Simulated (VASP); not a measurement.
# From one sheet to two: 1T-HfS2 monolayer, part 5 of 8

What are the lattice, gap and band positions of 1T-HfS2 monolayer, and what does a second sheet change?

VASP 6.6.1, plane waves and PAW; the level of theory is named at each step.

So far, gap on the k-mesh (eV): step 2 (relaxing the monolayer) 1.18; step 3 (a second relaxation) 1.18; step 8 (a rigid stacking) 1.11; step 13 (relaxing the bilayer) 1.11.

## Step 14: Levels and bands of the bilayer

Level of this step: PBE with D3(BJ); plane waves and PAW (Hf, S) (VASP).

The same static run as for one sheet shows what the neighbour does to the levels.

The input, INCAR:

```
SYSTEM = HfS2
PREC = Normal
ENCUT = 350
EDIFF = 1E-06
NELM = 120
ISMEAR = 0
SIGMA = 0.03
LREAL = .FALSE.
ALGO = Fast
GGA = PE
IVDW = 12
NBANDS = 22
LASPH = .TRUE.
LORBIT = 11
LWAVE = .FALSE.
LCHARG = .FALSE.
KPAR = 4
IDIPOL = 3
LDIPOL = .TRUE.
DIPOL = 0.5 0.5 0.5
LVHAR = .TRUE.
LVACPOTAV = .TRUE.
NEDOS = 1500
```

The input, POSCAR:

```
HfS2
1.0
    3.6019805965      0.0000000000      0.0000000000
   -1.8009902983      3.1194067006      0.0000000000
    0.0000000000      0.0000000000     25.9192979592
Hf S
2 4
Direct
    0.0000000000      0.0000000000      0.3885334983
    0.0000000000      0.0000000000      0.6114665017
    0.3333333300      0.6666666700      0.3324360357
    0.6666666700      0.3333333300      0.4445608559
    0.3333333300      0.6666666700      0.5554391441
    0.6666666700      0.3333333300      0.6675639643
```

The input, KPOINTS:

```
Automatic mesh
0
Gamma
12 12 1
0 0 0
```

The input, KPOINTS_OPT:

```
Line mode
14
Line-mode
Reciprocal
  0.00000000   0.00000000   0.00000000 GAMMA
  0.50000000   0.00000000   0.00000000 M

  0.50000000   0.00000000   0.00000000 M
  0.33333333   0.33333333   0.00000000 K

  0.33333333   0.33333333   0.00000000 K
  0.00000000   0.00000000   0.00000000 GAMMA
```

Potentials, in the order of the species: Hf and S (PBE family, release 64).

On the command line:

```sh
$ mpirun -np 4 vasp_std
```

The program printed:

```text
[... set-up lines as in an earlier step ...]
 entering main loop
       N       E                     dE             d eps       ncg     rms          rms(c)
DAV:   1     0.187097634842E+03    0.18710E+03   -0.93147E+03   836   0.811E+02
DAV:   2    -0.240385568610E+02   -0.21114E+03   -0.20287E+03  1278   0.187E+02
DAV:   3    -0.487690587888E+02   -0.24731E+02   -0.24441E+02  1058   0.739E+01
DAV:   4    -0.494937957531E+02   -0.72474E+00   -0.72217E+00  1074   0.150E+01
DAV:   5    -0.495234576962E+02   -0.29662E-01   -0.29646E-01  1158   0.293E+00    0.218E+01
RMM:   6    -0.460528243310E+02    0.34706E+01   -0.75599E+00   887   0.108E+01    0.126E+01
RMM:   7    -0.460660744110E+02   -0.13250E-01   -0.78684E+00   912   0.106E+01    0.424E+00
RMM:   8    -0.458407259298E+02    0.22535E+00   -0.12367E+00   870   0.552E+00    0.244E+00
RMM:   9    -0.458470146417E+02   -0.62887E-02   -0.13037E-01   995   0.204E+00    0.130E+00
RMM:  10    -0.458478353414E+02   -0.82070E-03   -0.42405E-02  1147   0.881E-01    0.360E-01
RMM:  11    -0.458478391486E+02   -0.38072E-05   -0.57486E-03  1208   0.367E-01    0.338E-01
RMM:  12    -0.458467854431E+02    0.10537E-02   -0.18415E-03   999   0.182E-01    0.161E-01
RMM:  13    -0.458467949426E+02   -0.94994E-05   -0.35378E-03  1023   0.216E-01    0.127E-01
RMM:  14    -0.458467284203E+02    0.66522E-04   -0.34275E-04   981   0.988E-02    0.683E-02
RMM:  15    -0.458469357359E+02   -0.20732E-03   -0.82749E-04  1060   0.104E-01    0.845E-02
RMM:  16    -0.458470199960E+02   -0.84260E-04   -0.11721E-04  1196   0.428E-02    0.923E-02
RMM:  17    -0.458470066739E+02    0.13322E-04   -0.85923E-05   951   0.346E-02    0.450E-02
RMM:  18    -0.458470641590E+02   -0.57485E-04   -0.23501E-04  1154   0.501E-02    0.232E-02
RMM:  19    -0.458470715382E+02   -0.73793E-05   -0.16911E-05   940   0.193E-02    0.860E-03
RMM:  20    -0.458470989447E+02   -0.27407E-04   -0.12901E-05   977   0.129E-02    0.623E-03
RMM:  21    -0.458471104280E+02   -0.11483E-04   -0.19418E-06   650   0.611E-03    0.250E-03
RMM:  22    -0.458471201747E+02   -0.97467E-05   -0.11259E-06   602   0.411E-03    0.356E-03
RMM:  23    -0.458471262214E+02   -0.60467E-05   -0.37208E-07   506   0.259E-03    0.361E-03
RMM:  24    -0.458471313611E+02   -0.51397E-05   -0.88584E-07   550   0.345E-03    0.159E-03
RMM:  25    -0.458471331788E+02   -0.18177E-05   -0.28805E-07   424   0.242E-03    0.197E-03
RMM:  26    -0.458471342464E+02   -0.10675E-05   -0.63836E-08   267   0.144E-03    0.129E-03
RMM:  27    -0.458471345807E+02   -0.33436E-06   -0.11052E-07   335   0.157E-03
 [... a notice as in an earlier step ...]

   1 F= -.47549199E+02 E0= -.47549199E+02  d E =-.615491E-11
 Start KPOINTS_OPT (optional k-point list driver)
k-point batch [1-19\42]
       N       E                     dE             ncg
DAV:   1     0.240410264232E+03   -0.93870E+04      836
DAV:   2    -0.352736118359E+04   -0.37678E+04     1288
DAV:   3    -0.398145608200E+04   -0.45409E+03     1060
DAV:   4    -0.399534913217E+04   -0.13893E+02     1148
DAV:   5    -0.399573510429E+04   -0.38597E+00     1126
DAV:   6    -0.399574928982E+04   -0.14186E-01     1210
DAV:   7    -0.399574979918E+04   -0.50936E-03     1180
DAV:   8    -0.399574980486E+04   -0.56826E-05      912
DAV:   9    -0.399574980518E+04   -0.31321E-06      688
[...]
k-point batch [39-42\42]
       N       E                     dE             ncg
DAV:   1     0.112833197261E+05   -0.59623E+02      176
DAV:   2     0.105239061663E+05   -0.75941E+03      254
DAV:   3     0.104121224904E+05   -0.11178E+03      240
DAV:   4     0.104076752176E+05   -0.44473E+01      238
DAV:   5     0.104075104653E+05   -0.16475E+00      250
DAV:   6     0.104075056783E+05   -0.47870E-02      252
DAV:   7     0.104075055115E+05   -0.16674E-03      250
DAV:   8     0.104075055074E+05   -0.41943E-05      212
DAV:   9     0.104075055072E+05   -0.12785E-06      154
```

It took 45 s on 4 MPI ranks of AMD EPYC 7R43, shared host; peak memory 0.91 GiB; 2.9 min of CPU time.

From OUTCAR (step 14):

```text
   NELECT =      32.0000    total number of electrons

 E-fermi :  -1.7516

 k-point     1 :       0.0000    0.0000    0.0000
  band No.  band energies     occupation
    ...
     12      -2.2808      2.00000
     13      -1.9631      2.00000
     14      -1.9631      2.00000
     15      -1.8769      2.00000
     16      -1.8769      2.00000
     17       0.1301      0.00000
     18       0.1301      0.00000
     19       0.1572      0.00000
     20       0.1572      0.00000
     21       0.7891      0.00000
    ...

 Edisp (eV)   -1.70206

  Total      -0.18285    -0.18285    -0.04100     0.00000     0.00000     0.00000
  in kB      -1.00591    -1.00591    -0.22556     0.00000     0.00000     0.00000
  external pressure =       -0.75 kB  Pullay stress =        0.00 kB

 POSITION                                       TOTAL-FORCE (eV/Angst)
 -----------------------------------------------------------------------------------
      0.00000      0.00000     10.07052        -0.000000      0.000000      0.009405
      0.00000      0.00000     15.84878         0.000000     -0.000000     -0.009405
     -0.00000      2.07960      8.61651         0.000000      0.000000     -0.006854
      1.80099      1.03980     11.52271        -0.000000     -0.000000     -0.003715
     -0.00000      2.07960     14.39659         0.000000     -0.000000      0.003715
      1.80099      1.03980     17.30279         0.000000     -0.000000      0.006854
 -----------------------------------------------------------------------------------
    total drift:                                0.000000     -0.000000     -0.000000

  FREE ENERGIE OF THE ION-ELECTRON SYSTEM (eV)
  ---------------------------------------------------
  free  energy   TOTEN  =       -47.5491993665 eV

  energy  without entropy=      -47.5491993665  energy(sigma->0) =      -47.54919937

 vacuum level on the upper side and lower side of the slab         4.427         4.427

[... 9 parts as in an earlier step ...]

[... 9 further parts left out ...]
```

Numbers from this step:

| Property | Result |
| --- | --- |
| electronic cycles | 27 |
| Fermi energy | -1.752 eV |
| least gap on mesh and path | 1.114 eV |
| least direct gap on mesh and path | 1.997 eV |
| vacuum levels | 4.427, 4.427 eV |
| ionisation potentials of the upper and lower face | 6.304, 6.304 eV |
| electron affinities of the upper and lower face | 5.190, 5.190 eV |

Electronic bands along the path, in eV, zero at the valence-band top; v1 is the highest filled band, c1 the lowest empty one:

| point | v4 | v3 | v2 | v1 | c1 | c2 | c3 | c4 |
| --- | --- | --- | --- | --- | --- | --- | --- | --- |
| Γ | -0.09 | -0.09 | 0.00 | 0.00 | 2.01 | 2.01 | 2.03 | 2.03 |
| 0.46 of the way | -0.95 | -0.82 | -0.74 | -0.37 | 1.64 | 1.67 | 3.19 | 3.23 |
| M | -1.66 | -1.17 | -1.07 | -1.01 | 1.11 | 1.19 | 4.15 | 4.16 |
| 0.46 of the way | -2.06 | -1.81 | -1.56 | -1.25 | 1.86 | 2.01 | 3.94 | 3.96 |
| K | -2.04 | -1.86 | -1.86 | -1.71 | 2.74 | 2.84 | 3.47 | 3.47 |
| 0.46 of the way | -1.78 | -1.75 | -0.78 | -0.69 | 2.29 | 2.42 | 2.58 | 2.79 |
| Γ | -0.09 | -0.09 | 0.00 | 0.00 | 2.01 | 2.01 | 2.03 | 2.03 |

Of the projections kept (Hf, S), the largest for each band there; the rest of the weight can lie on other orbitals:

| point | v4 | v3 | v2 | v1 | c1 | c2 | c3 | c4 |
| --- | --- | --- | --- | --- | --- | --- | --- | --- |
| Γ | S 0.94 | S 0.94 | S 0.94 | S 0.94 | Hf 0.98 | Hf 0.98 | Hf 0.98 | Hf 0.98 |
| M | S 0.83 | S 0.83 | S 0.85 | S 0.82 | Hf 0.85 | Hf 0.81 | Hf 1.00 | Hf 1.00 |
| K | S 0.77 | S 0.67 | S 0.67 | S 0.77 | Hf 0.98 | Hf 0.99 | Hf 0.83 | Hf 0.83 |
| Γ | S 0.94 | S 0.94 | S 0.94 | S 0.94 | Hf 0.98 | Hf 0.98 | Hf 0.98 | Hf 0.98 |

Zero at the Fermi level. Planar average of the electrostatic potential against height:

| height (Å) | planar average of the electrostatic potential (eV) |
| --- | --- |
| 0.0 | 6.18 |
| 0.5 | 6.18 |
| 1.0 | 6.18 |
| 1.5 | 6.18 |
| 2.0 | 6.18 |
| 2.5 | 6.18 |
| 3.0 | 6.18 |
| 3.5 | 6.18 |
| 4.0 | 6.18 |
| 4.5 | 6.18 |
| 5.0 | 6.18 |
| 5.5 | 6.18 |
| 6.0 | 6.17 |
| 6.5 | 6.13 |
| 7.0 | 5.94 |
| 7.5 | 4.98 |
| 8.0 | 0.0339 |
| 8.5 | -9.26 |
| 9.0 | -8.32 |
| 9.5 | -5.11 |
| 10.0 | -6.93 |
| 10.5 | -5.78 |
| 11.0 | -6.83 |
| 11.5 | -10.2 |
| 12.0 | -3.07 |
| 12.5 | 4.19 |
| 13.0 | 5.28 |
| 13.5 | 3.76 |
| 14.0 | -4.78 |
| 14.5 | -10.3 |
| 15.0 | -6.00 |
| 15.5 | -6.12 |
| 16.0 | -6.80 |
| 16.5 | -4.99 |
| 17.0 | -9.10 |
| 17.5 | -8.35 |
| 18.0 | 1.49 |
| 18.5 | 5.26 |
| 19.0 | 5.99 |
| 19.5 | 6.14 |
| 20.0 | 6.17 |
| 20.5 | 6.18 |
| 21.0 | 6.18 |
| 21.5 | 6.18 |
| 22.0 | 6.18 |
| 22.5 | 6.18 |
| 23.0 | 6.18 |
| 23.5 | 6.18 |
| 24.0 | 6.18 |
| 24.5 | 6.18 |
| 25.0 | 6.18 |
| 25.5 | 6.18 |

Density of states in the PAW spheres, an atom over height of the layer and energy from the Fermi level.

Ten even steps from '0' (0.00 states/eV) to '9' (1.38 states/eV), each cell a mean:
```
000000
000000
101101
313313
525525
534435
223322
786687
696696
342243
454454
243342
132231
121121
000000
000000
000000
000000
000000
000000
000000
000000
```
Columns: height of the layer (Å) from 8.6 to 17.3 (not evenly spaced); rows upwards: energy from the Fermi level (eV) from -7.9 to 0.5.

The map of layer states is cut here 0.5 eV above the Fermi level, so it leaves out the states above that.

The vacuum level lies 6.30 eV above the highest filled level at the upper face; both faces agree, as the slab has next to no dipole.

The program found no field-free point at its default tolerance, but its printed level agrees with the flat part of the planar average.

## Step 15: Series over the interlayer distance, gap between the sheets 2.474

The two sheets are moved rigidly, to map the binding curve.

Edit INCAR of step 14 so:

```diff
@@ -20,4 +20 @@
 DIPOL = 0.5 0.5 0.5
-LVHAR = .TRUE.
-LVACPOTAV = .TRUE.
-NEDOS = 1500
```

The input, POSCAR:

```
HfS2
1.0
    3.6019805965      0.0000000000      0.0000000000
   -1.8009902983      3.1194067006      0.0000000000
    0.0000000000      0.0000000000     25.9192979592
Hf S
2 4
Direct
    0.0000000000      0.0000000000      0.3962497567
    0.0000000000      0.0000000000      0.6037502433
    0.3333333300      0.6666666700      0.3401522941
    0.6666666700      0.3333333300      0.4522771143
    0.3333333300      0.6666666700      0.5477228857
    0.6666666700      0.3333333300      0.6598477059
```

KPOINTS is that of step 14.

On the command line:

```sh
$ mpirun -np 4 vasp_std
```

The program printed:

```text
[... set-up lines as in an earlier step ...]
 entering main loop
       N       E                     dE             d eps       ncg     rms          rms(c)
DAV:   1     0.190302283347E+03    0.19030E+03   -0.93152E+03   836   0.811E+02
DAV:   2    -0.227969490332E+02   -0.21310E+03   -0.20532E+03  1266   0.189E+02
DAV:   3    -0.485162704746E+02   -0.25719E+02   -0.25428E+02  1048   0.751E+01
DAV:   4    -0.493034480108E+02   -0.78718E+00   -0.78397E+00  1076   0.156E+01
DAV:   5    -0.493366774419E+02   -0.33229E-01   -0.33210E-01  1168   0.308E+00    0.219E+01
RMM:   6    -0.458951626293E+02    0.34415E+01   -0.75376E+00   881   0.108E+01    0.127E+01
RMM:   7    -0.459133388626E+02   -0.18176E-01   -0.78553E+00   915   0.106E+01    0.424E+00
RMM:   8    -0.456882687440E+02    0.22507E+00   -0.11690E+00   873   0.541E+00    0.248E+00
RMM:   9    -0.456974907695E+02   -0.92220E-02   -0.13833E-01  1008   0.203E+00    0.134E+00
RMM:  10    -0.456976196499E+02   -0.12888E-03   -0.40774E-02  1128   0.872E-01    0.353E-01
RMM:  11    -0.456975160732E+02    0.10358E-03   -0.68608E-03  1194   0.381E-01    0.320E-01
RMM:  12    -0.456965344748E+02    0.98160E-03   -0.35893E-03   992   0.237E-01    0.571E-02
RMM:  13    -0.456965930280E+02   -0.58553E-04   -0.13275E-03  1091   0.143E-01    0.948E-02
RMM:  14    -0.456966329441E+02   -0.39916E-04   -0.13991E-04  1013   0.639E-02    0.373E-02
RMM:  15    -0.456968846854E+02   -0.25174E-03   -0.80956E-04  1154   0.982E-02    0.949E-02
RMM:  16    -0.456968115297E+02    0.73156E-04   -0.84517E-05   961   0.405E-02    0.529E-02
RMM:  17    -0.456969069012E+02   -0.95372E-04   -0.33449E-04  1117   0.573E-02    0.201E-02
RMM:  18    -0.456969217200E+02   -0.14819E-04   -0.58710E-05   931   0.317E-02    0.129E-02
RMM:  19    -0.456969749247E+02   -0.53205E-04   -0.10000E-05   971   0.150E-02    0.511E-03
RMM:  20    -0.456969867344E+02   -0.11810E-04   -0.86751E-06   941   0.107E-02    0.122E-02
RMM:  21    -0.456969893715E+02   -0.26372E-05   -0.95351E-07   627   0.482E-03    0.835E-03
RMM:  22    -0.456970034663E+02   -0.14095E-04   -0.68230E-06   952   0.895E-03    0.513E-03
RMM:  23    -0.456970059103E+02   -0.24440E-05   -0.42067E-07   501   0.322E-03    0.394E-03
RMM:  24    -0.456970097717E+02   -0.38614E-05   -0.33209E-07   504   0.254E-03    0.740E-04
RMM:  25    -0.456970122951E+02   -0.25234E-05   -0.16470E-07   350   0.162E-03    0.457E-04
RMM:  26    -0.456970138461E+02   -0.15510E-05   -0.10151E-07   321   0.151E-03    0.404E-04
RMM:  27    -0.456970141934E+02   -0.34724E-06   -0.32702E-08   194   0.122E-03
   1 F= -.47480339E+02 E0= -.47480339E+02  d E =-.240599E-16
```

Wall time 34 s (4 MPI ranks); peak memory 0.76 GiB; 2.2 min of CPU time.

OUTCAR, selected parts (step 15):

```text
   NELECT =      32.0000    total number of electrons

 E-fermi :  -1.6956

 k-point     1 :       0.0000    0.0000    0.0000
  band No.  band energies     occupation
    ...
     12      -2.0547      2.00000
     13      -2.0547      2.00000
     14      -2.0114      2.00000
     15      -1.8596      2.00000
     16      -1.8596      2.00000
     17       0.1101      0.00000
     18       0.1101      0.00000
     19       0.1718      0.00000
     20       0.1718      0.00000
     21       0.8083      0.00000
    ...

 Edisp (eV)   -1.78332

  Total      -0.18051    -0.18051     1.26149     0.00000     0.00000     0.00000
  in kB      -0.99307    -0.99307     6.93997     0.00000     0.00000     0.00000
  external pressure =        1.65 kB  Pullay stress =        0.00 kB

 POSITION                                       TOTAL-FORCE (eV/Angst)
 -----------------------------------------------------------------------------------
      0.00000      0.00000     10.27052         0.000000      0.000000     -0.103678
      0.00000      0.00000     15.64878        -0.000000     -0.000000      0.103678
     -0.00000      2.07960      8.81651         0.000000      0.000000      0.002746
      1.80099      1.03980     11.72271         0.000000      0.000000     -0.319460
     -0.00000      2.07960     14.19659        -0.000000      0.000000      0.319460
      1.80099      1.03980     17.10279        -0.000000      0.000000     -0.002746
 -----------------------------------------------------------------------------------
    total drift:                               -0.000000      0.000000     -0.000000

  FREE ENERGIE OF THE ION-ELECTRON SYSTEM (eV)
  ---------------------------------------------------
  free  energy   TOTEN  =       -47.4803390027 eV

  energy  without entropy=      -47.4803390027  energy(sigma->0) =      -47.48033900

 vacuum level on the upper side and lower side of the slab         4.357         4.357

[... 8 parts as in an earlier step ...]

[... 10 further parts left out ...]
```

Numbers from this step:

- free energy (TOTEN): -47.48 eV
- Fermi energy: -1.696 eV
- gap on the k-mesh: 1.116 eV
- least direct gap on the k-mesh: 1.896 eV

Force by atom:

| atom | x (eV/Å) | y (eV/Å) | z (eV/Å) | size |
| --- | --- | --- | --- | --- |
| Hf1 | 0.000 | 0.000 | -0.104 | 0.104 |
| Hf2 | 0.000 | 0.000 | 0.104 | 0.104 |
| S3 | 0.000 | 0.000 | 0.003 | 0.003 |
| S4 | 0.000 | 0.000 | -0.319 | 0.319 |
| S5 | 0.000 | 0.000 | 0.319 | 0.319 |
| S6 | 0.000 | 0.000 | -0.003 | 0.003 |

Energy at zero smearing: -47.48034 eV.

## Step 16: Series over the interlayer distance, gap between the sheets 2.674

INCAR is that of step 15.

The input, POSCAR:

```
HfS2
1.0
    3.6019805965      0.0000000000      0.0000000000
   -1.8009902983      3.1194067006      0.0000000000
    0.0000000000      0.0000000000     25.9192979592
Hf S
2 4
Direct
    0.0000000000      0.0000000000      0.3923916275
    0.0000000000      0.0000000000      0.6076083725
    0.3333333300      0.6666666700      0.3362941649
    0.6666666700      0.3333333300      0.4484189851
    0.3333333300      0.6666666700      0.5515810149
    0.6666666700      0.3333333300      0.6637058351
```

KPOINTS is that of step 15.

On the command line:

```sh
$ mpirun -np 4 vasp_std
```

The program printed:

```text
[... set-up lines as in an earlier step ...]
 entering main loop
       N       E                     dE             d eps       ncg     rms          rms(c)
DAV:   1     0.188590247562E+03    0.18859E+03   -0.93145E+03   836   0.811E+02
DAV:   2    -0.232885683739E+02   -0.21188E+03   -0.20402E+03  1284   0.188E+02
DAV:   3    -0.486728386335E+02   -0.25384E+02   -0.25073E+02  1070   0.746E+01
DAV:   4    -0.494259469183E+02   -0.75311E+00   -0.75099E+00  1098   0.153E+01
[...]
RMM:  24    -0.457935559570E+02   -0.30199E-05   -0.27621E-07   458   0.201E-03    0.686E-04
RMM:  25    -0.457935572675E+02   -0.13105E-05   -0.61493E-08   233   0.126E-03    0.415E-04
RMM:  26    -0.457935582604E+02   -0.99291E-06   -0.70383E-08   255   0.135E-03
   1 F= -.47535254E+02 E0= -.47535254E+02  d E =-.111517E-14
```

Wall time 34 s (4 MPI ranks); peak memory 0.77 GiB; 2.2 min of CPU time.

OUTCAR, selected parts (step 16):

```text
 Edisp (eV)   -1.74170

  Total      -0.19883    -0.19883     0.45333     0.00000     0.00000     0.00000
  in kB      -1.09385    -1.09385     2.49393     0.00000     0.00000     0.00000
  external pressure =        0.10 kB  Pullay stress =        0.00 kB

 POSITION                                       TOTAL-FORCE (eV/Angst)
 -----------------------------------------------------------------------------------
      0.00000      0.00000     10.17052         0.000000      0.000000     -0.029258
      0.00000      0.00000     15.74878         0.000000      0.000000      0.029258
     -0.00000      2.07960      8.71651         0.000000      0.000000     -0.003627
      1.80099      1.03980     11.62271         0.000000     -0.000000     -0.119670
     -0.00000      2.07960     14.29659        -0.000000      0.000000      0.119670
      1.80099      1.03980     17.20279        -0.000000      0.000000      0.003627
 -----------------------------------------------------------------------------------
    total drift:                                0.000000      0.000000     -0.000000

  FREE ENERGIE OF THE ION-ELECTRON SYSTEM (eV)
  ---------------------------------------------------
  free  energy   TOTEN  =       -47.5352540430 eV

  energy  without entropy=      -47.5352540430  energy(sigma->0) =      -47.53525404

[... 2 parts as in an earlier step ...]

[... 1 further part left out ...]
[key lines of the parts left out:]
E-fermi :  -1.7159
```

Energy at zero smearing: -47.53525 eV.

[end of part 5 of 8]

[Lines on the potential files, build, host, timing and source positions are cut from VASP's logs without a mark.]

[Logs are printed without paths, hosts, clocks, repeated set-up lines and the standing remarks that a program may print on its own settings, such as how far it seeks lower states.]

[Hosts, paths, dates, database ids (printed as entryN), source tags and the programs' standing remarks are cut or masked in the printed files.]

[Runs that stopped without an error message from VASP are left out.]

[In band tables of VASP the shares of atoms and orbitals are scaled to a sum of 1 inside the atoms' spheres.]
